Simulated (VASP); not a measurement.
# PtF2 (P-3m1): band edges, masses and strain, part 2 of 3

Wanted: where the band edges of PtF2 lie, how heavy the carriers are and how strain moves the gap. The cell is generated by rule, not measured, and may not be a known phase.

VASP 6.6.1, plane waves and PAW; the level of theory is named at each step.

So far: Starting point; Relaxation of the atoms.

**3. Bands on a dense mesh**

Level of this step: PBEsol; plane waves and PAW (Pt, F); invented cell (VASP).

A dense even mesh and a path are solved together, since either alone can miss a band edge.

INCAR

```
SYSTEM = PtF2
PREC = Accurate
ENCUT = 520
EDIFF = 1E-06
NELM = 100
ISMEAR = 0
SIGMA = 0.02
LREAL = .FALSE.
ALGO = Normal
GGA = PS
NBANDS = 25
LASPH = .TRUE.
LORBIT = 11
LWAVE = .FALSE.
LCHARG = .FALSE.
KPAR = 4
ISIF = 2
```

POSCAR

```
PtF2
1.0
    2.9415618190      0.0000000000      0.0000000000
   -1.4707809090      2.5474672620      0.0000000000
    0.0000000000      0.0000000000      5.3017800000
Pt F
1 2
Direct
    0.0000000000      0.0000000000      0.0000000000
    0.3333333330      0.6666666670      0.2753036815
    0.6666666670      0.3333333330      0.7246963185
```

KPOINTS

```
Automatic mesh
0
Gamma
16 16 8
0 0 0
```

KPOINTS_OPT

```
Line mode
24
Line-mode
Reciprocal
  0.00000000   0.00000000   0.00000000 GAMMA
  0.50000000   0.00000000   0.00000000 M

  0.50000000   0.00000000   0.00000000 M
  0.33333333   0.33333333   0.00000000 K

  0.33333333   0.33333333   0.00000000 K
  0.00000000   0.00000000   0.00000000 GAMMA

  0.00000000   0.00000000   0.00000000 GAMMA
  0.00000000   0.00000000   0.50000000 A

  0.00000000   0.00000000   0.50000000 A
  0.50000000   0.00000000   0.50000000 L

  0.50000000   0.00000000   0.50000000 L
  0.33333333   0.33333333   0.50000000 H

  0.33333333   0.33333333   0.50000000 H
  0.00000000   0.00000000   0.50000000 A

  0.50000000   0.00000000   0.50000000 L
  0.50000000   0.00000000   0.00000000 M

  0.33333333   0.33333333   0.00000000 K
  0.33333333   0.33333333   0.50000000 H
```

PAW data sets: Pt and F (PBE family, release 64).

Started as:

```
$ mpirun -np 4 vasp_std
```

The program printed:

```text
[banner, memory and clock lines left out]
running    4 mpi-ranks, on    1 nodes
 distrk:  each k-point on    1 cores,    4 groups
 distr:  one band on    1 cores,    1 groups

 POSCAR found type information on POSCAR PtF
 POSCAR found :  2 types and       3 ions
 [... a notice as in an earlier step ...]

 LDA part: xc-table for (Slater+PW92), standard interpolation
 POSCAR, INCAR and KPOINTS ok, starting setup
 FFT: planning ... GRIDC
 FFT: planning ... GRID_SOFT
 FFT: planning ... GRID
 WAVECAR not read
 entering main loop
       N       E                     dE             d eps       ncg     rms          rms(c)
DAV:   1     0.135884171173E+03    0.13588E+03   -0.12965E+04 10810   0.917E+02
DAV:   2    -0.830795997068E+01   -0.14419E+03   -0.13867E+03 12885   0.243E+02
DAV:   3    -0.130606526542E+02   -0.47527E+01   -0.47134E+01 12936   0.407E+01
DAV:   4    -0.130899832299E+02   -0.29331E-01   -0.29327E-01 12897   0.349E+00
DAV:   5    -0.130902741108E+02   -0.29088E-03   -0.29088E-03 13247   0.356E-01    0.168E+01
DAV:   6    -0.118446740676E+02    0.12456E+01   -0.85371E+00 11690   0.228E+01    0.154E+01
DAV:   7    -0.113202157715E+02    0.52446E+00   -0.16148E+00 11650   0.120E+01    0.903E+00
DAV:   8    -0.113061102437E+02    0.14106E-01   -0.31486E-01 12263   0.421E+00    0.920E-01
DAV:   9    -0.112968942983E+02    0.92159E-02   -0.16069E-02 11792   0.966E-01    0.411E-01
DAV:  10    -0.112938782792E+02    0.30160E-02   -0.60609E-03 12218   0.614E-01    0.937E-02
DAV:  11    -0.112938317772E+02    0.46502E-04   -0.22237E-04 12993   0.117E-01    0.313E-02
DAV:  12    -0.112938321755E+02   -0.39829E-06   -0.33103E-05 12314   0.445E-02    0.957E-03
DAV:  13    -0.112938328438E+02   -0.66831E-06   -0.25748E-06 12212   0.107E-02
   1 F= -.11293833E+02 E0= -.11293065E+02  d E =-.153524E-02
 Start KPOINTS_OPT (optional k-point list driver)
k-point batch [1-213\216]
       N       E                     dE             ncg
DAV:   1     0.123649855947E+05   -0.14431E+06    10722
DAV:   2    -0.183317956873E+05   -0.30697E+05    12867
DAV:   3    -0.193192441846E+05   -0.98745E+03    12825
DAV:   4    -0.193264486692E+05   -0.72045E+01    13182
DAV:   5    -0.193265428171E+05   -0.94148E-01    13170
DAV:   6    -0.193265446656E+05   -0.18485E-02    13726
DAV:   7    -0.193265447043E+05   -0.38732E-04    12475
DAV:   8    -0.193265447053E+05   -0.99885E-06    10594
k-point batch [214-216\216]
       N       E                     dE             ncg
DAV:   1     0.159625201839E+06   -0.33703E+04      150
DAV:   2     0.159189576290E+06   -0.43563E+03      187
DAV:   3     0.159176178553E+06   -0.13398E+02      170
DAV:   4     0.159176077101E+06   -0.10145E+00      164
DAV:   5     0.159176075691E+06   -0.14102E-02      169
DAV:   6     0.159176075662E+06   -0.29023E-04      164
DAV:   7     0.159176075661E+06   -0.70911E-06      169
```

Run time: 92 s. Hardware: 4 MPI ranks of Intel Xeon Platinum 8259CL at 2.50GHz (Skylake/Cascade Lake), shared host; peak memory 1.6 GiB; 5.5 min of CPU time.

OUTCAR, selected parts (step 3):

```text
The static configuration has the point symmetry D_3d.

 Found    213 irreducible k-points:

   k-points           NKPTS =    213   k-points in BZ     NKDIM =    213   number of bands    NBANDS=     25

   NELECT =      24.0000    total number of electrons

 E-fermi :   3.4237

 k-point     1 :       0.0000    0.0000    0.0000
  band No.  band energies     occupation
    ...
      9       0.5808      2.00000
     10       1.1940      2.00000
     11       1.1940      2.00000
     12       3.0910      2.00000
     13       3.0910      2.00000
     14       3.6311      0.00000
     15      10.7563      0.00000
     16      14.0532      0.00000
     17      21.0587      0.00000
     18      22.3863      0.00000
    ...

 k-point     2 :       0.0625    0.0000    0.0000
  band No.  band energies     occupation
    ...
      9       0.6147      2.00000
     10       1.1759      2.00000
     11       1.2576      2.00000
     12       3.0899      2.00000
     13       3.1138      2.00000
     14       3.8035      0.00000
     15      10.9623      0.00000
     16      14.0757      0.00000
     17      21.1160      0.00000
     18      21.7723      0.00000
    ...

  Total        1.4218036      1.4218036     -0.0141684      0.0000000      0.0000000     -0.0000000
  in kB       57.3379146     57.3379146     -0.5713784      0.0000000      0.0000000     -0.0000000
  external PRESSURE =      38.0348169 kB  Pullay stress =       0.0000000 kB

 POSITION                                       TOTAL-FORCE (eV/Angst)
 -----------------------------------------------------------------------------------
      0.00000      0.00000      0.00000         0.000000      0.000000     -0.000000
     -0.00000      1.69831      1.45960        -0.000000     -0.000000     -0.002243
      1.47078      0.84916      3.84218        -0.000000      0.000000      0.002243
 -----------------------------------------------------------------------------------
    total drift:                                0.000000     -0.000000     -0.000000

  FREE ENERGIE OF THE ION-ELECTRON SYSTEM (eV)
  ---------------------------------------------------
  free  energy   TOTEN  =       -11.2938328438 eV

  energy  without entropy=      -11.2922976066  energy(sigma->0) =      -11.29306523

 total charge
# of ion       s       p       d       tot
------------------------------------------
    1        0.409   0.383   8.032   8.824
    2        1.751   4.217   0.000   5.968
    3        1.751   4.217   0.000   5.968
--------------------------------------------------
tot          3.911   8.817   8.032  20.760

[... 5 parts as in an earlier step ...]

[... 7 further parts left out ...]
```

Numbers from this step:

* SCF cycles: 13
* bands: 25
* irreducible k-points: 213
* free energy (TOTEN): -11.29 eV
* Fermi energy: 3.424 eV
* pressure: 3.803 GPa

Electronic bands along the path, in eV, zero at the Fermi level; # counts the bands kept:

| point | #6 | #7 | #8 | #9 | #10 | #11 | #12 | #13 |
| --- | --- | --- | --- | --- | --- | --- | --- | --- |
| Γ | -4.01 | -2.84 | -2.23 | -2.23 | -0.33 | -0.33 | 0.21 | 7.33 |
| 0.48 of the way | -4.45 | -2.99 | -1.83 | -1.48 | -0.24 | -0.06 | 1.95 | 9.74 |
| M | -4.54 | -3.52 | -0.43 | -0.37 | 0.05 | 0.26 | 5.34 | 6.33 |
| 0.52 of the way | -5.02 | -2.70 | -0.94 | -0.61 | 0.07 | 0.08 | 6.40 | 6.73 |
| K | -5.01 | -1.64 | -1.64 | -1.02 | 0.04 | 0.04 | 6.56 | 9.36 |
| 0.48 of the way | -4.61 | -2.46 | -2.33 | -0.80 | -0.17 | 0.00 | 2.71 | 10.78 |
| Γ | -4.01 | -2.84 | -2.23 | -2.23 | -0.33 | -0.33 | 0.21 | 7.33 |
| 0.52 of the way | -4.05 | -2.69 | -2.23 | -2.23 | -0.31 | -0.31 | 0.64 | 6.52 |
| A | -4.09 | -2.61 | -2.23 | -2.23 | -0.28 | -0.28 | 1.05 | 5.90 |
| 0.52 of the way | -4.42 | -3.03 | -1.60 | -1.35 | -0.46 | -0.04 | 2.39 | 8.50 |
| L | -4.37 | -3.59 | -0.44 | -0.40 | 0.03 | 0.19 | 5.36 | 6.21 |
| 0.48 of the way | -4.96 | -2.92 | -0.92 | -0.58 | 0.14 | 0.18 | 6.34 | 6.55 |
| H | -5.31 | -1.76 | -1.76 | -1.01 | 0.25 | 0.25 | 6.60 | 9.38 |
| 0.48 of the way | -4.77 | -2.43 | -2.37 | -0.76 | -0.29 | -0.04 | 2.83 | 9.12 |
| A | -4.09 | -2.61 | -2.23 | -2.23 | -0.28 | -0.28 | 1.05 | 5.90 |
| jump to L | -4.37 | -3.59 | -0.44 | -0.40 | 0.03 | 0.19 | 5.36 | 6.21 |
| 0.52 of the way | -4.46 | -3.54 | -0.43 | -0.38 | 0.03 | 0.23 | 5.34 | 6.28 |
| M | -4.54 | -3.52 | -0.43 | -0.37 | 0.05 | 0.26 | 5.34 | 6.33 |
| jump to K | -5.01 | -1.64 | -1.64 | -1.02 | 0.04 | 0.04 | 6.56 | 9.36 |
| 0.48 of the way | -5.13 | -1.70 | -1.70 | -1.02 | 0.14 | 0.14 | 6.58 | 9.37 |
| H | -5.31 | -1.76 | -1.76 | -1.01 | 0.25 | 0.25 | 6.60 | 9.38 |

Of the projections kept (Pt, F), the largest for each band there; the rest of the weight can lie on other orbitals:

| point | #6 | #7 | #8 | #9 | #10 | #11 | #12 | #13 |
| --- | --- | --- | --- | --- | --- | --- | --- | --- |
| Γ | F 0.99 | Pt 0.72 | Pt 0.92 | Pt 0.92 | Pt 0.73 | Pt 0.73 | Pt 0.69 | Pt 0.79 |
| M | F 0.96 | Pt 0.82 | Pt 0.95 | Pt 0.85 | Pt 0.65 | Pt 0.75 | Pt 0.74 | Pt 0.81 |
| K | F 0.92 | Pt 0.75 | Pt 0.75 | Pt 0.91 | Pt 0.73 | Pt 0.73 | Pt 0.77 | Pt 0.85 |
| Γ | F 0.99 | Pt 0.72 | Pt 0.92 | Pt 0.92 | Pt 0.73 | Pt 0.73 | Pt 0.69 | Pt 0.79 |
| A | F 0.99 | Pt 0.72 | Pt 0.92 | Pt 0.92 | Pt 0.71 | Pt 0.71 | Pt 0.55 | Pt 0.67 |
| L | F 0.96 | Pt 0.84 | Pt 0.95 | Pt 0.86 | Pt 0.65 | Pt 0.77 | Pt 0.76 | Pt 0.83 |

At 3.8 GPa the cell is away from the equilibrium volume of this level: left free, it would expand.

**4. Bands with spin-orbit coupling**

This step: PBEsol, spin-orbit coupling; plane waves and PAW (Pt, F); invented cell (VASP 6.6.1).

Spin-orbit coupling can split and shift the band edges, more so for heavy elements, so the bands are solved again with spinors.

Changes to INCAR since step 3:

```diff
@@ -10,4 +10,9 @@
 GGA = PS
-NBANDS = 25
+LNONCOLLINEAR = .TRUE.
+MAGMOM = 0 0 0 0 0 0 0 0 0
+NBANDS = 36
+GGA_COMPAT = .FALSE.
 LASPH = .TRUE.
+LSORBIT = .TRUE.
+LMAXMIX = 4
 LORBIT = 11
```

POSCAR is that of step 3.

KPOINTS

```
Automatic mesh
0
Gamma
10 10 6
0 0 0
```

Changes to KPOINTS_OPT since step 3:

```diff
@@ -1,3 +1,3 @@
 Line mode
-24
+16
 Line-mode
```

Started as:

```
$ mpirun -np 4 vasp_ncl
```

The program printed:

```text
[... set-up lines as in an earlier step ...]
 entering main loop
       N       E                     dE             d eps       ncg     rms          rms(c)
DAV:   1     0.163019353100E+03    0.16302E+03   -0.13125E+04  5224   0.129E+03
DAV:   2    -0.589898004199E+01   -0.16892E+03   -0.16012E+03  5856   0.320E+02
DAV:   3    -0.138650163056E+02   -0.79660E+01   -0.78078E+01  6024   0.679E+01
DAV:   4    -0.139282080487E+02   -0.63192E-01   -0.63146E-01  5812   0.651E+00
DAV:   5    -0.139288048219E+02   -0.59677E-03   -0.59676E-03  5636   0.640E-01    0.199E+01
DAV:   6    -0.124053955919E+02    0.15234E+01   -0.61987E+00  5768   0.329E+01    0.168E+01
DAV:   7    -0.119905435295E+02    0.41485E+00   -0.14094E+00  5760   0.177E+01    0.105E+01
DAV:   8    -0.119600972936E+02    0.30446E-01   -0.37340E-01  5800   0.664E+00    0.233E+00
DAV:   9    -0.119530643778E+02    0.70329E-02   -0.21757E-02  5624   0.150E+00    0.619E-01
DAV:  10    -0.119495019109E+02    0.35625E-02   -0.34002E-03  5812   0.679E-01    0.229E-01
DAV:  11    -0.119486030820E+02    0.89883E-03   -0.30217E-03  5892   0.550E-01    0.482E-02
DAV:  12    -0.119486196332E+02   -0.16551E-04   -0.20421E-04  5704   0.124E-01    0.271E-02
DAV:  13    -0.119486171385E+02    0.24947E-05   -0.90125E-06  5988   0.279E-02    0.916E-03
DAV:  14    -0.119486185909E+02   -0.14523E-05   -0.62701E-06  5784   0.235E-02    0.580E-03
DAV:  15    -0.119486181027E+02    0.48813E-06   -0.16060E-06  4544   0.125E-02
   1 F= -.11948618E+02 E0= -.11948237E+02  d E =-.761908E-03  mag=     0.0000     0.0000     0.0000
 Start KPOINTS_OPT (optional k-point list driver)
k-point batch [1-72\144]
       N       E                     dE             ncg
DAV:   1     0.622889319996E+04   -0.28578E+05     5192
DAV:   2    -0.602040792742E+04   -0.12249E+05     5944
DAV:   3    -0.655685551684E+04   -0.53645E+03     5876
DAV:   4    -0.656152826035E+04   -0.46727E+01     5900
DAV:   5    -0.656159022894E+04   -0.61969E-01     5764
DAV:   6    -0.656159159126E+04   -0.13623E-02     5908
DAV:   7    -0.656159162783E+04   -0.36575E-04     5772
DAV:   8    -0.656159162873E+04   -0.89190E-06     4016
k-point batch [73-144\144]
       N       E                     dE             ncg
DAV:   1     0.563474496596E+04   -0.60452E+05     5200
DAV:   2    -0.598474796724E+04   -0.11619E+05     5884
DAV:   3    -0.652803648655E+04   -0.54329E+03     6036
DAV:   4    -0.653318748947E+04   -0.51510E+01     5888
DAV:   5    -0.653325569027E+04   -0.68201E-01     5864
DAV:   6    -0.653325719714E+04   -0.15069E-02     5960
DAV:   7    -0.653325723746E+04   -0.40318E-04     5888
DAV:   8    -0.653325723843E+04   -0.97706E-06     3936
```

The job ended after 2.9 min (4 MPI ranks; peak memory 1.7 GiB; 10 min of CPU time).

OUTCAR, selected parts (step 4):

```text
The static configuration has the point symmetry D_3d.

 Found     72 irreducible k-points:

   k-points           NKPTS =     72   k-points in BZ     NKDIM =     72   number of bands    NBANDS=     36

   NELECT =      24.0000    total number of electrons

 E-fermi :   3.5566

 k-point     1 :       0.0000    0.0000    0.0000
  band No.  band energies     occupation
    ...
     22       1.3695      1.00000
     23       3.0003      1.00000
     24       3.0003      1.00000
     25       3.2710      1.00000
     26       3.2710      1.00000
     27       3.6681      0.00000
     28       3.6681      0.00000
     29      10.6514      0.00000
     30      10.6514      0.00000
     31      14.1248      0.00000
    ...

 k-point     2 :       0.1000    0.0000    0.0000
  band No.  band energies     occupation
    ...
     22       1.4536      1.00000
     23       3.0530      1.00000
     24       3.0530      1.00000
     25       3.2950      1.00000
     26       3.2950      1.00000
     27       4.0691      0.00000
     28       4.0691      0.00000
     29      11.1635      0.00000
     30      11.1635      0.00000
     31      14.1856      0.00000
    ...

  Total        1.1753863      1.1753863      1.2875899      0.0000000     -0.0000000      0.0000000
  in kB       47.4004971     47.4004971     51.9253981      0.0000000     -0.0000000      0.0000000
  external PRESSURE =      48.9087975 kB  Pullay stress =       0.0000000 kB

 POSITION                                       TOTAL-FORCE (eV/Angst)
 -----------------------------------------------------------------------------------
      0.00000      0.00000      0.00000        -0.000000      0.000000      0.000000
     -0.00000      1.69831      1.45960         0.000000      0.000000      0.403049
      1.47078      0.84916      3.84218        -0.000000      0.000000     -0.403049
 -----------------------------------------------------------------------------------
    total drift:                                0.000000     -0.000000     -0.000000

  FREE ENERGIE OF THE ION-ELECTRON SYSTEM (eV)
  ---------------------------------------------------
  free  energy   TOTEN  =       -11.9486181027 eV

  energy  without entropy=      -11.9478561946  energy(sigma->0) =      -11.94823715

 Spin-Orbit-Coupling matrix elements
 Ion:    1  E_soc:     -1.1242086
 Ion:    2  E_soc:      0.0018075
 Ion:    3  E_soc:      0.0018075

 total charge
# of ion       s       p       d       tot
------------------------------------------
    1        0.422   0.397   7.975   8.795
    2        1.751   4.225   0.000   5.976
    3        1.751   4.225   0.000   5.976
--------------------------------------------------
tot          3.924   8.847   7.975  20.746

 magnetization (x)
# of ion       s       p       d       tot
------------------------------------------
    1       -0.000   0.000   0.000  -0.000
    2       -0.000   0.000   0.000  -0.000
    3       -0.000  -0.000   0.000  -0.000
--------------------------------------------------
tot         -0.000  -0.000   0.000  -0.000

 magnetization (y)
# of ion       s       p       d       tot
------------------------------------------
    1        0.000   0.000  -0.000  -0.000
    2        0.000   0.000   0.000   0.000
    3        0.000   0.000   0.000   0.000
--------------------------------------------------
tot          0.000   0.000  -0.000   0.000

 magnetization (z)
# of ion       s       p       d       tot
------------------------------------------
    1        0.000   0.000   0.000   0.000
    2        0.000   0.000   0.000   0.000
    3        0.000   0.000   0.000   0.000
--------------------------------------------------
tot          0.000   0.000   0.000   0.000

[... 7 parts as in an earlier step ...]

[... 5 further parts left out ...]
```

Numbers from this step:

```
SCF cycles              : 15
bands                   : 36
irreducible k-points    : 72
free energy (TOTEN)     : -11.95 eV
energy at zero smearing : -11.95 eV
Fermi energy            : 3.557 eV
pressure                : 4.891 GPa
```

The spin moment in the PAW sphere vanishes on all atoms.

On-site spin-orbit energy by atom:

| atom | on-site spin-orbit energy (eV) |
| --- | --- |
| Pt1 | -1.12 |
| F2 | 0.00 |
| F3 | 0.00 |

The electronic bands at the labelled points (eV, zero at the Fermi level; # counts the bands kept):

| point | #17 | #18 | #19 | #20 | #21 | #22 | #23 | #24 |
| --- | --- | --- | --- | --- | --- | --- | --- | --- |
| Γ | -2.19 | -2.19 | -0.56 | -0.56 | -0.29 | -0.29 | 0.11 | 0.11 |
| 0.47 of the way | -1.65 | -1.65 | -0.32 | -0.32 | -0.10 | -0.10 | 1.75 | 1.75 |
| M | -0.54 | -0.54 | 0.18 | 0.18 | 0.32 | 0.32 | 5.03 | 5.03 |
| 0.47 of the way | -0.81 | -0.81 | 0.10 | 0.10 | 0.17 | 0.17 | 6.15 | 6.15 |
| K | -1.22 | -1.22 | 0.01 | 0.01 | 0.06 | 0.06 | 6.37 | 6.37 |
| 0.47 of the way | -1.12 | -1.12 | -0.26 | -0.26 | 0.08 | 0.08 | 2.64 | 2.64 |
| Γ | -2.19 | -2.19 | -0.56 | -0.56 | -0.29 | -0.29 | 0.11 | 0.11 |
| 0.53 of the way | -2.15 | -2.15 | -0.49 | -0.49 | -0.26 | -0.26 | 0.54 | 0.54 |
| A | -2.14 | -2.14 | -0.46 | -0.46 | -0.24 | -0.24 | 0.92 | 0.92 |
| 0.53 of the way | -1.43 | -1.43 | -0.45 | -0.45 | -0.08 | -0.08 | 2.29 | 2.29 |
| L | -0.57 | -0.57 | 0.16 | 0.16 | 0.26 | 0.26 | 5.04 | 5.04 |
| 0.47 of the way | -0.82 | -0.82 | 0.17 | 0.17 | 0.22 | 0.22 | 6.13 | 6.13 |
| H | -1.25 | -1.25 | 0.20 | 0.20 | 0.27 | 0.27 | 6.41 | 6.41 |
| 0.47 of the way | -1.13 | -1.13 | -0.21 | -0.21 | -0.06 | -0.06 | 2.74 | 2.74 |
| A | -2.14 | -2.14 | -0.46 | -0.46 | -0.24 | -0.24 | 0.92 | 0.92 |
| jump to L | -0.57 | -0.57 | 0.16 | 0.16 | 0.26 | 0.26 | 5.04 | 5.04 |
| 0.53 of the way | -0.55 | -0.55 | 0.17 | 0.17 | 0.29 | 0.29 | 5.03 | 5.03 |
| M | -0.54 | -0.54 | 0.18 | 0.18 | 0.32 | 0.32 | 5.03 | 5.03 |
| jump to K | -1.22 | -1.22 | 0.01 | 0.01 | 0.06 | 0.06 | 6.37 | 6.37 |
| 0.47 of the way | -1.24 | -1.24 | 0.10 | 0.10 | 0.16 | 0.16 | 6.39 | 6.39 |
| H | -1.25 | -1.25 | 0.20 | 0.20 | 0.27 | 0.27 | 6.41 | 6.41 |

Of the projections kept (Pt, F), the largest for each band there; the rest of the weight can lie on other orbitals:

| point | #17 | #18 | #19 | #20 | #21 | #22 | #23 | #24 |
| --- | --- | --- | --- | --- | --- | --- | --- | --- |
| Γ | Pt 0.92 | Pt 0.92 | Pt 0.66 | Pt 0.66 | Pt 0.76 | Pt 0.76 | Pt 0.70 | Pt 0.70 |
| M | Pt 0.86 | Pt 0.86 | Pt 0.70 | Pt 0.70 | Pt 0.79 | Pt 0.79 | Pt 0.73 | Pt 0.73 |
| K | Pt 0.83 | Pt 0.83 | Pt 0.75 | Pt 0.75 | Pt 0.73 | Pt 0.73 | Pt 0.77 | Pt 0.77 |
| Γ | Pt 0.92 | Pt 0.92 | Pt 0.66 | Pt 0.66 | Pt 0.76 | Pt 0.76 | Pt 0.70 | Pt 0.70 |
| A | Pt 0.90 | Pt 0.90 | Pt 0.66 | Pt 0.66 | Pt 0.75 | Pt 0.75 | Pt 0.55 | Pt 0.55 |
| L | Pt 0.85 | Pt 0.85 | Pt 0.72 | Pt 0.72 | Pt 0.80 | Pt 0.80 | Pt 0.76 | Pt 0.76 |

Force by atom:

| atom | x (eV/Å) | y (eV/Å) | z (eV/Å) | size |
| --- | --- | --- | --- | --- |
| Pt1 | 0.000 | 0.000 | 0.000 | 0.000 |
| F2 | 0.000 | 0.000 | 0.403 | 0.403 |
| F3 | 0.000 | 0.000 | -0.403 | 0.403 |

Forces of up to 0.40 eV/Å remain, so this geometry is not at rest at this level.

(Part 2 of 3 ends here.)

[Lines on the potential files, build, host, timing and source positions are cut from VASP's logs without a mark.]

[Logs are printed without paths, hosts, clocks, repeated set-up lines and the standing remarks that a program may print on its own settings, such as how far it seeks lower states.]

[Hosts, paths, dates, database ids (printed as entryN), source tags and the programs' standing remarks are cut or masked in the printed files.]

[In band tables of VASP the shares of atoms and orbitals are scaled to a sum of 1 inside the atoms' spheres.]
